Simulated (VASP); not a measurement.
# RuF2 (Fm-3m) in VASP: notebook, part 2 of 2

VASP 6.6.1. Earlier steps stand in the parts before.

## 6. Single point, PBE+U, collinear spin, antiferromagnetic start

This run uses another cell than the first one, of the same volume but with other edges.

The input, INCAR:

```
SYSTEM = RuF2
PREC = Accurate
ENCUT = 520
EDIFF = 1E-7
ISMEAR = 0
SIGMA = 0.05
LREAL = .False.
LASPH = .True.
NELM = 60
ALGO = Normal
ISIF = 2
LWAVE = .False.
LCHARG = .True.
ISPIN = 2
MAGMOM = 1 -1 0 0 0 0
LORBIT = 11
LMAXMIX = 4
LDAU = .True.
LDAUTYPE = 2
LDAUL = 2 -1
LDAUU = 3 0
LDAUJ = 0 0
LDAUPRINT = 1
GGA = PE
LELF = .True.
LVHAR = .True.
```

The input, KPOINTS:

```
Automatic mesh
0
Gamma
  7 7 7
  0 0 0
```

The input, POSCAR:

```
RuF2
1.0
    4.8174898800      2.4087449400      2.4087449400
    2.4087449400      4.8174898800      2.4087449400
    2.4087449400      2.4087449400      4.8174898800
Ru F
2 4
Direct
    0.0000000000      0.0000000000      0.0000000000
    0.5000000000      0.5000000000      0.5000000000
    0.1250000000      0.1250000000      0.1250000000
    0.6250000000      0.6250000000      0.6250000000
    0.3750000000      0.3750000000      0.3750000000
    0.8750000000      0.8750000000      0.8750000000
```

Potentials or basis: VASP PAW PBE potentials, release 64 (Ru_pv, F).

Command:

```sh
> cat potpaw_PBE.64/Ru_pv/POTCAR potpaw_PBE.64/F/POTCAR > POTCAR
> mpirun -np 1 vasp_std > vasp.out
```

OUTCAR:

```text
SYSTEM = RuF2
   PREC = Accurate
   ENCUT = 520
   EDIFF = 1E-7
   ISMEAR = 0
   LREAL = .False.
   LASPH = .True.
   NELM = 60
   ISIF = 2
   ISPIN = 2
   LORBIT = 11
   GGA = PE

 ion  position               nearest neighbor table
   1  0.000  0.000  0.000-   4 2.09   5 2.09   4 2.09   3 2.09   6 2.09   4 2.09   5 2.09   5 2.09

   2  0.500  0.500  0.500-   3 2.09   6 2.09   3 2.09   4 2.09   5 2.09   3 2.09   6 2.09   6 2.09

   3  0.125  0.125  0.125-   2 2.09   1 2.09   2 2.09   2 2.09
   4  0.625  0.625  0.625-   1 2.09   2 2.09   1 2.09   1 2.09
   5  0.375  0.375  0.375-   1 2.09   1 2.09   1 2.09   2 2.09
   6  0.875  0.875  0.875-   2 2.09   2 2.09   2 2.09   1 2.09

  LATTYP: Found a trigonal (rhomboedric) cell.
 ALAT       =     5.9001960235
 COS(alpha) =     0.8333333333

  Lattice vectors:

 A1 = (   4.8174898800,   2.4087449400,   2.4087449400)
 A2 = (   2.4087449400,   4.8174898800,   2.4087449400)
 A3 = (   2.4087449400,   2.4087449400,   4.8174898800)

Analysis of symmetry for initial positions (statically):
=====================================================================
 Subroutine PRICEL returns following result:

  LATTYP: Found a face centered cubic cell.
 ALAT       =     4.8174898800
[... 12 lines left out ...]
 Subroutine GETGRP returns: Found 12 space group operations
 (whereof 12 operations were pure point group operations)
 out of a pool of 12 trial point group operations.

The static configuration has the point symmetry D_3d.

Analysis of symmetry for dynamics (positions and initial velocities):
=====================================================================
 Subroutine PRICEL returns following result:

  LATTYP: Found a face centered cubic cell.
 ALAT       =     4.8174898800
[... 12 lines left out ...]
 Subroutine GETGRP returns: Found 12 space group operations
 (whereof 12 operations were pure point group operations)
 out of a pool of 12 trial point group operations.

The dynamic configuration has the point symmetry D_3d.

Analysis of structural, dynamic, and magnetic symmetry:
[... 254 lines left out ...]
  energy without entropy =      -22.67325094  energy(sigma->0) =      -22.67520522

 E-fermi :   9.6882     XC(G=0): -12.6442

 val. band max:        9.6855450939   @ k =  -0.4286   0.1429   0.0000
 cond. band min:       9.7109577399   @ k =  -0.2857   0.2857   0.1429
 fundamental gap:      0.0254126460
 Fermi energy:         9.6882069044

 spin component 1

 k-point     1 :       0.0000    0.0000    0.0000
  band No.  band energies     occupation
      1     -33.8516      1.00000
      2     -33.8516      1.00000
      3     -33.7261      1.00000
      4     -32.4562      1.00000
      5     -32.4559      1.00000
      6     -32.1509      1.00000
[... 1721 lines left out ...]
     32      12.6488      0.00000
     33      14.2082      0.00000

 [... further k-points ...]

------------------------ aborting loop because EDIFF is reached ----------------------------------------

  FORCE on cell =-STRESS in cart. coord.  units (eV):
  Direction    XX          YY          ZZ          XY          YZ          ZX
  --------------------------------------------------------------------------------------
  -------------------------------------------------------------------------------------
  Total       25.0123835     25.0123835     25.0123835      3.5618354      3.5618354      3.5618354
  in kB      716.8581432    716.8581432    716.8581432    102.0826619    102.0826619    102.0826619
  external PRESSURE =     716.8581432 kB  Pullay stress =       0.0000000 kB

 VOLUME and BASIS-vectors are now :
 -----------------------------------------------------------------------------
  energy-cutoff  :      520.00
  volume of cell :       55.90
      direct lattice vectors                 reciprocal lattice vectors
     4.817489880  2.408744940  2.408744940     0.311365470 -0.103788490 -0.103788490
     2.408744940  4.817489880  2.408744940    -0.103788490  0.311365470 -0.103788490
     2.408744940  2.408744940  4.817489880    -0.103788490 -0.103788490  0.311365470

 POSITION                                       TOTAL-FORCE (eV/Angst)
 -----------------------------------------------------------------------------------
      0.00000      0.00000      0.00000         0.000000     -0.000000      0.000000
      4.81749      4.81749      4.81749         0.000000     -0.000000      0.000000
      1.20437      1.20437      1.20437         0.552225      0.552225      0.552225
      6.02186      6.02186      6.02186         0.552225      0.552225      0.552225
      3.61312      3.61312      3.61312        -0.552225     -0.552225     -0.552225
      8.43061      8.43061      8.43061        -0.552225     -0.552225     -0.552225
 -----------------------------------------------------------------------------------
    total drift:                                0.000000      0.000000      0.000000

  FREE ENERGIE OF THE ION-ELECTRON SYSTEM (eV)
  ---------------------------------------------------
  free  energy   TOTEN  =       -22.6771594954 eV

  energy  without entropy=      -22.6732509402  energy(sigma->0) =      -22.67520522

 total charge

# of ion       s       p       d       tot
------------------------------------------
    1        0.213   6.192   6.130  12.535
    2        0.213   6.192   6.130  12.535
    3        1.757   4.397   0.000   6.154
    4        1.757   4.397   0.000   6.154
    5        1.757   4.397   0.000   6.154
    6        1.757   4.397   0.000   6.154
--------------------------------------------------
tot          7.452  29.973  12.259  49.684

 magnetization (x)

# of ion       s       p       d       tot
------------------------------------------
    1        0.007   0.011   1.752   1.770
    2       -0.007  -0.011  -1.752  -1.770
    3       -0.008   0.036   0.000   0.029
    4        0.008  -0.036   0.000  -0.029
    5        0.008  -0.036   0.000  -0.029
    6       -0.008   0.036   0.000   0.029
--------------------------------------------------
tot          0.000   0.000   0.000   0.000
```

Run time: 7.7 min. Hardware: 1 thread of Intel Xeon Platinum 8375C at 2.90GHz (Ice Lake), shared host; peak memory 0.46 GiB.

The run converged, but a check on its numbers failed (symmetry, net force, bounds or a known fault of this set-up), so they aren't taken as properties of the crystal.

Caveat: the pressure on the cell as given is tens of GPa; the result breaks the symmetry of the cell.

## 7. The runs side by side

| spin | U | fixed moment (μB) | gap on the mesh (eV) | pressure (GPa) | moment (μB) |
| --- | --- | --- | --- | --- | --- |
| collinear, random start | Ru d U = 4 eV | - | none | 71.9 | 2.00 |
| collinear, ferromagnetic start | Ru d U = 4 eV | 1 | - | 66.7 | 1.00 |
| collinear, ferromagnetic start | Ru d U = 3 eV | - | none | 71.1 | 2.00 |

Alike in all rows: task single point; level PBE+U; potentials or basis VASP PAW PBE potentials, release 64 (Ru_pv, F); cell as given; k mesh 7 × 7 × 7; cutoff (eV) 520; smearing gaussian 0.05 eV.

Caveats: the pressure on the cell as given is tens of GPa; the total moment is fixed, so each spin has its own Fermi level (some runs).

Absolute energies hang on the potentials; compare differences alone.
